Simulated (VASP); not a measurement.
# Li (Fm-3m) in VASP: notebook

The runs below take Li through single point, relaxation of cell and atoms, with PBEsol.

Program: VASP 6.6.1. These are calculated values, not measurements. Logs are shortened: lines on timing, memory, paths and dates and some standing lists are left out, and cuts for length are marked.

## (1) The cell of the first run

Symmetry: Fm-3m, No. 225, cubic system. The conventional cell has a = 4.321 Å, b = 4.321 Å, c = 4.321 Å, α = 90.00°, β = 90.00°, γ = 90.00°. Within 4.0 Å of Li (site symmetry m-3m) lie 12 Li at 3.06 Å.

## (2) Single point, PBEsol

The input, INCAR:

```
SYSTEM = Li
  ALGO = Normal
  EDIFF = 1E-6
  ENCUT = 520
  GGA = PS
  ISIF = 2
  ISMEAR = -1
  LASPH = .True.
  LCHARG = .False.
  LREAL = .False.
  LWAVE = .False.
  NBANDS = 8
  NELM = 100
  PREC = Accurate
  SIGMA = 0.1
```

The input, KPOINTS:

```
k-points
0
Gamma
  10 10 10
  0 0 0
```

The input, POSCAR:

```
Li
1.0
    0.0000000000      2.1604405904      2.1604405904
    2.1604405904      0.0000000000      2.1604405904
    2.1604405904      2.1604405904      0.0000000000
Li
1
Direct
    0.0000000000      0.0000000000      0.0000000000
```

Potentials or basis: VASP PAW PBE potentials, release 64 (Li_sv).

Run with:

```console
cat potpaw_PBE.64/Li_sv/POTCAR > POTCAR
mpirun -np 1 vasp_std > vasp.out
```

OUTCAR:

```text
SYSTEM = Li
   EDIFF = 1E-6
   ENCUT = 520
   GGA = PS
   ISIF = 2
   ISMEAR = -1
   LASPH = .True.
   LREAL = .False.
   NELM = 100
   PREC = Accurate

 ion  position               nearest neighbor table
   1  0.000  0.000  0.000-

  LATTYP: Found a face centered cubic cell.
 ALAT       =     4.3208811808

  Lattice vectors:

 A1 = (   0.0000000000,   2.1604405904,   2.1604405904)
 A2 = (   2.1604405904,   0.0000000000,   2.1604405904)
 A3 = (   2.1604405904,   2.1604405904,   0.0000000000)

Analysis of symmetry for initial positions (statically):
=====================================================================
 Subroutine PRICEL returns:
 Original cell was already a primitive cell.

 Routine SETGRP: Setting up the symmetry group for a
 face centered cubic supercell.

 Subroutine GETGRP returns: Found 48 space group operations
 (whereof 48 operations were pure point group operations)
 out of a pool of 48 trial point group operations.

The static configuration has the point symmetry O_h .

Analysis of symmetry for dynamics (positions and initial velocities):
=====================================================================
 Subroutine PRICEL returns:
 Original cell was already a primitive cell.

 Routine SETGRP: Setting up the symmetry group for a
 face centered cubic supercell.

 Subroutine GETGRP returns: Found 48 space group operations
 (whereof 48 operations were pure point group operations)
 out of a pool of 48 trial point group operations.

The dynamic configuration has the point symmetry O_h .

 Subroutine INISYM returns: Found 48 space group operations
 (whereof 48 operations are pure point group operations),
 and found     1 'primitive' translations

----------------------------------------------------------------------------------------

                                     Primitive cell

  volume of cell :      20.1677

  direct lattice vectors                    reciprocal lattice vectors
     0.000000000  2.160440590  2.160440590    -0.231434274  0.231434274  0.231434274
     2.160440590  0.000000000  2.160440590     0.231434274 -0.231434274  0.231434274
     2.160440590  2.160440590  0.000000000     0.231434274  0.231434274 -0.231434274

  length of vectors
     3.055324384  3.055324384  3.055324384     0.400855922  0.400855922  0.400855922

  position of ions in fractional coordinates (direct lattice)
     0.000000000  0.000000000  0.000000000

  ion indices of the primitive-cell ions
   primitive index   ion index
                 1           1

----------------------------------------------------------------------------------------

 KPOINTS: k-points

Automatic generation of k-mesh.
 Grid dimensions read from file:
 generate k-points for:   10   10   10

 Generating k-lattice:

  Cartesian coordinates                     Fractional coordinates (reciprocal lattice)
    -0.023143427  0.023143427  0.023143427     0.100000000  0.000000000  0.000000000
     0.023143427 -0.023143427  0.023143427     0.000000000  0.100000000  0.000000000
     0.023143427  0.023143427 -0.023143427     0.000000000  0.000000000  0.100000000

  Length of vectors
     0.040085592  0.040085592  0.040085592

  Shift w.r.t. Gamma in fractional coordinates (k-lattice)
     0.000000000  0.000000000  0.000000000

 Subroutine IBZKPT returns following result:
 ===========================================

 Found     47 irreducible k-points:

 Following reciprocal coordinates:
            Coordinates               Weight
  0.000000  0.000000  0.000000      1.000000
  0.100000  0.000000  0.000000      8.000000
  0.200000  0.000000  0.000000      8.000000
  0.300000  0.000000  0.000000      8.000000
  0.400000  0.000000  0.000000      8.000000
  0.500000  0.000000  0.000000      4.000000
[... 16 lines left out ...]
  0.300000  0.300000  0.000000      6.000000
  0.400000  0.300000  0.000000     24.000000
 [... further k-points ...]
   k-points           NKPTS =     47   k-points in BZ     NKDIM =     47   number of bands    NBANDS=      8
   number of dos      NEDOS =    301   number of ions     NIONS =      1
   total plane-waves  NPLWV =  13824
   dimension x,y,z NGX =    24 NGY =   24 NGZ =   24
   dimension x,y,z NGXF=    48 NGYF=   48 NGZF=   48
   ions per type =               1
   NGX,Y,Z   is equivalent  to a cutoff of  13.06, 13.06, 13.06 a.u.
   NGXF,Y,Z  is equivalent  to a cutoff of  26.12, 26.12, 26.12 a.u.
 SYSTEM =  Li
   PREC   = accura    normal or accurate (medium, high low for compatibility)
   ISTART =      0    job   : 0-new  1-cont  2-samecut
   ICHARG =      2    charge: 1-file 2-atom 10-const
   ISPIN  =      1    spin polarized calculation?
   LNONCOLLINEAR =      F non collinear calculations
   LSORBIT =      F    spin-orbit coupling
   LASPH  =      T    aspherical Exc in radial PAW
   ENCUT  =  520.0 eV  38.22 Ry    6.18 a.u.   5.68  5.68  5.68*2*pi/ulx,y,z
   NELM   =    100;   NELMIN=  2; NELMDL= -5     # of ELM steps
   EDIFF  = 0.1E-05   stopping-criterion for ELM
   LREAL  =      F    real-space projection
   EDIFFG = 0.1E-04   stopping-criterion for IOM
   NSW    =      0    number of steps for IOM
   IBRION =     -1    ionic relax: 0-MD 1-quasi-New 2-CG
   NFREE  =      0    steps in history (QN), initial steepest desc. (CG)
   ISIF   =      2    stress and relaxation
   ISYM   =      2    0-nonsym 1-usesym 2-fastsym
   POTIM  = 0.5000    time-step for ionic-motion
   TEBEG  =    0.0;   TEEND  =   0.0 temperature during run
   PSTRESS=    0.0 pullay stress
   NELECT =       3.0000    total number of electrons
   NUPDOWN=      -1.0000    fix difference up-down
   EMIN   =  10.00;   EMAX   =-10.00  energy-range for DOS
   EFERMI =   0.00;   METHOD = LEGACY
   ISMEAR =    -1;   SIGMA  =   0.10  broadening in eV -4-tet -1-fermi 0-gaus
   EFERMI_NEDOS =   21; number of points for ismear=-14 and -15
   IALGO  =     38    algorithm
   IMIX   =      4    mixing-type and parameters
     AMIX     =   0.40;   BMIX     =  1.00
     AMIX_MAG =   1.60;   BMIX_MAG =  1.00
  volume/ion in A,a.u.               =      20.17       136.10
  Fermi-wavevector in a.u.,A,eV,Ry     =   0.867420  1.639187 10.237268  0.752418
  Thomas-Fermi vector in A             =   1.985952
   LORBIT       =      0    0 simple, 1 ext, 2 COOP (PROOUT), +10 PAW based schemes
   GGA     = PS    functional components
   LHFCALC =     F    Hartree Fock is set to
   AEXX    =    0.0000 exact exchange contribution
   IVDW    =     0    specifies the selected vdW correction
   LEPSILON=     F    determine dielectric tensor
   LRPA    =     F    only Hartree local field effects (RPA)
 non-spin polarized calculation
  energy-cutoff  :      520.00
  volume of cell :       20.17
 maximum number of plane-waves:       552
   NGX = 11   NGY = 11   NGZ = 11

 number of electron       2.9999995 magnetization

 Free energy of the ion-electron system (eV)
  ---------------------------------------------------
  ext. energy  EPLUGINS =         0.00000000
  ---------------------------------------------------
  free energy    TOTEN  =        -1.97547636 eV

  energy without entropy =       -1.95865244  energy(sigma->0) =       -1.96706440

 E-fermi :   0.5795     XC(G=0):  -7.0300

 val. band max:        0.3964013898   @ k =  -0.4000   0.1000   0.0000
 cond. band min:       0.6208954344   @ k =   0.5000   0.0000   0.0000
 fundamental gap:      0.2244940446
 Fermi energy:         0.5795373733

 k-point     1 :       0.0000    0.0000    0.0000
  band No.  band energies     occupation
      1     -45.2631      2.00000
      2      -2.9206      2.00000
      3      15.0655      0.00000
      4      15.0655      0.00000
      5      15.0655      0.00000
      6      18.9177      0.00000
      7      18.9177      0.00000
      8      18.9177      0.00000

 k-point     2 :       0.1000    0.0000    0.0000
  band No.  band energies     occupation
      1     -45.2613      2.00000
      2      -2.7416      2.00000
      3      13.2752      0.00000
      4      14.6905      0.00000
      5      14.6905      0.00000
      6      18.1262      0.00000
      7      19.5841      0.00000
      8      19.5841      0.00000

 k-point     3 :       0.2000    0.0000    0.0000
  band No.  band energies     occupation
      1     -45.2566      2.00000
      2      -2.2058      2.00000
      3      10.1636      0.00000
      4      14.0642      0.00000
      5      14.0642      0.00000
      6      18.4617      0.00000
      7      19.9922      0.00000
      8      19.9922      0.00000

 k-point     4 :       0.3000    0.0000    0.0000
  band No.  band energies     occupation
      1     -45.2504      2.00000
      2      -1.3230      2.00000
      3       7.2339      0.00000
      4      13.6091      0.00000
      5      13.6092      0.00000
      6      18.5709      0.00000
      7      18.7005      0.00000
      8      18.7005      0.00000

 k-point     5 :       0.4000    0.0000    0.0000
  band No.  band energies     occupation
      1     -45.2456      2.00000
      2      -0.1753      1.99895
      3       4.8165      0.00000
      4      13.3885      0.00000
      5      13.3885      0.00000
      6      17.6432      0.00000
      7      17.6432      0.00000
      8      18.0908      0.00000

 k-point     6 :       0.5000    0.0000    0.0000
  band No.  band energies     occupation
      1     -45.2437      2.00000
      2       0.6209      0.79611
      3       3.5926      0.00000
      4      13.3333      0.00000
      5      13.3334      0.00000
      6      17.2585      0.00000
      7      17.2585      0.00000
      8      17.8742      0.00000

 k-point     7 :       0.1000    0.1000    0.0000
  band No.  band energies     occupation
      1     -45.2607      2.00000
      2      -2.6815      2.00000
      3      13.6938      0.00000
      4      13.6938      0.00000
      5      15.0553      0.00000
      6      16.4237      0.00000
      7      20.2659      0.00000
      8      20.7358      0.00000

 k-point     8 :       0.2000    0.1000    0.0000
  band No.  band energies     occupation
      1     -45.2569      2.00000
      2      -2.2627      2.00000
      3      11.2518      0.00000
      4      12.8291      0.00000
      5      14.8449      0.00000
      6      16.5045      0.00000
      7      18.2568      0.00000
      8      21.6967      0.00000

 k-point     9 :       0.3000    0.1000    0.0000
  band No.  band energies     occupation
      1     -45.2513      2.00000
      2      -1.4888      2.00000
      3       8.2602      0.00000
      4      12.3085      0.00000
      5      14.1928      0.00000
      6      15.9572      0.00000
      7      18.8582      0.00000
      8      20.9848      0.00000

 k-point    10 :       0.4000    0.1000    0.0000
  band No.  band energies     occupation
      1     -45.2460      2.00000
      2      -0.3979      1.99989
      3       5.6419      0.00000
      4      12.1825      0.00000
      5      13.2637      0.00000
      6      15.4120      0.00000
      7      19.6069      0.00000
      8      20.6038      0.00000
[... 78 lines left out ...]
 k-point    18 :       0.4000    0.2000    0.0000
  band No.  band energies     occupation
      1     -45.2448      2.00000
      2      -0.2844      1.99965
      3       6.7697      0.00000
      4      10.8896      0.00000
      5      11.2973      0.00000
      6      14.7173      0.00000
      7      18.0237      0.00000
      8      22.5541      0.00000

 k-point    19 :       0.5000    0.2000    0.0000
  band No.  band energies     occupation
      1     -45.2416      2.00000
      2       0.9565      0.04508
      3       4.5245      0.00000
      4      10.2181      0.00000
      5      11.0872      0.00000
      6      14.9034      0.00000
      7      20.4212      0.00000
      8      21.3389      0.00000

 k-point    20 :      -0.4000    0.2000    0.0000
  band No.  band energies     occupation
      1     -45.2411      2.00000
      2       1.3183      0.00124
      3       3.9606      0.00000
      4       9.5831      0.00000
      5      11.7073      0.00000
      6      15.3026      0.00000
      7      20.5255      0.00000
      8      22.2348      0.00000

 k-point    21 :      -0.3000    0.2000    0.0000
  band No.  band energies     occupation
      1     -45.2438      2.00000
      2       0.1224      1.97952
      3       5.7102      0.00000
      4       9.4285      0.00000
      5      12.7043      0.00000
      6      16.0244      0.00000
      7      20.1357      0.00000
      8      21.2540      0.00000

 k-point    22 :      -0.2000    0.2000    0.0000
  band No.  band energies     occupation
      1     -45.2484      2.00000
      2      -1.0022      2.00000
      3       7.8174      0.00000
      4      10.0057      0.00000
      5      13.9213      0.00000
      6      17.1099      0.00000
      7      19.8018      0.00000
      8      19.9076      0.00000

 k-point    23 :       0.3000    0.3000    0.0000
  band No.  band energies     occupation
      1     -45.2464      2.00000
      2      -0.7465      2.00000
      3      10.3178      0.00000
      4      10.3178      0.00000
      5      10.7251      0.00000
      6      12.5771      0.00000
      7      15.7679      0.00000
      8      26.4637      0.00000

 k-point    24 :       0.4000    0.3000    0.0000
  band No.  band energies     occupation
      1     -45.2425      2.00000
      2       0.1537      1.97210
      3       8.0611      0.00000
      4       9.3206      0.00000
      5       9.9394      0.00000
      6      13.3837      0.00000
      7      16.2142      0.00000
      8      25.9729      0.00000

 [... further k-points ...]
[... 5 lines left out ...]
  --------------------------------------------------------------------------------------
  -------------------------------------------------------------------------------------
  Total       -0.0055371     -0.0055371     -0.0055371     -0.0000000      0.0000000     -0.0000000
  in kB       -0.4398841     -0.4398841     -0.4398841     -0.0000000      0.0000000     -0.0000000
  external PRESSURE =      -0.4398841 kB  Pullay stress =       0.0000000 kB

 VOLUME and BASIS-vectors are now :
 -----------------------------------------------------------------------------
  energy-cutoff  :      520.00
  volume of cell :       20.17
      direct lattice vectors                 reciprocal lattice vectors
     0.000000000  2.160440590  2.160440590    -0.231434274  0.231434274  0.231434274
     2.160440590  0.000000000  2.160440590     0.231434274 -0.231434274  0.231434274
     2.160440590  2.160440590  0.000000000     0.231434274  0.231434274 -0.231434274

 POSITION                                       TOTAL-FORCE (eV/Angst)
 -----------------------------------------------------------------------------------
      0.00000      0.00000      0.00000         0.000000      0.000000     -0.000000
 -----------------------------------------------------------------------------------
    total drift:                               -0.000000      0.000000     -0.000000

  FREE ENERGIE OF THE ION-ELECTRON SYSTEM (eV)
  ---------------------------------------------------
  free  energy   TOTEN  =        -1.9754763593 eV

  energy  without entropy=       -1.9586524437  energy(sigma->0) =       -1.96706440
```

Wall time 2.4 s (1 thread of Intel Xeon Platinum 8559C (Emerald Rapids), shared host); peak memory 0.13 GiB.

What came out:

```yaml
Free_energy: -1.9755 eV
Band_gap_on_the_k_mesh: zero (an odd number of electrons leaves a band half filled)
```

Caveat: the cutoff is under 1.25 times the usual one of these potentials, so pressure, stress and relaxed cells hold a basis-set (Pulay) error; the PAW data sets were made with another functional, which shifts forces and pressure a little.

## (3) Relaxation of cell and atoms, PBEsol

The input, INCAR:

```
SYSTEM = Li
  PREC = Accurate
  ENCUT = 600
  EDIFF = 1E-7
  ISMEAR = -1
  SIGMA = 0.1
  LREAL = .False.
  LASPH = .True.
  NELM = 100
  ALGO = Normal
  ISIF = 3
  LWAVE = .False.
  LCHARG = .False.
  GGA = PS
  IBRION = 2
  NSW = 80
  EDIFFG = -0.02
```

The input, KPOINTS:

```
regular mesh
0
Gamma
  10 10 10
  0 0 0
```

POSCAR is that of step 2.

Potentials or basis: VASP PAW PBE potentials, release 64 (Li_sv).

Run with:

```console
cat potpaw_PBE.64/Li_sv/POTCAR > POTCAR
mpirun -np 1 vasp_std > vasp.out
```

Wall time 2 s (1 thread of Intel Xeon Platinum 8559C (Emerald Rapids), shared host); peak memory 0.12 GiB.

It converged, with:

- Free energy: -1.9759 eV
- Pressure after relaxing: -0.1 GPa
- Band gap on the k mesh: zero (an odd number of electrons leaves a band half filled)

Final structure:
```
Li
1.0
     0.00000    2.16044    2.16044
     2.16044    0.00000    2.16044
     2.16044    2.16044    0.00000
Li
1
Cartesian
  0.0000 0.0000 0.0000
```

Levels at points of the mesh, in eV from the Fermi level:
```
           k point  band 1  band 2  band 3  band 4  band 5
(0.00, 0.00, 0.00)  -45.84   -3.50   14.49   14.49   14.49
(0.50, 0.00, 0.00)  -45.82    0.04    3.01   12.75   12.75
(0.50, 0.50, 0.00)  -45.81    1.59    4.79    8.53    8.53
```

Caveat: the cutoff is under 1.25 times the usual one of these potentials, so pressure, stress and relaxed cells hold a basis-set (Pulay) error; the relaxation stopped at its first step, so nothing moved; the PAW data sets were made with another functional, which shifts forces and pressure a little.
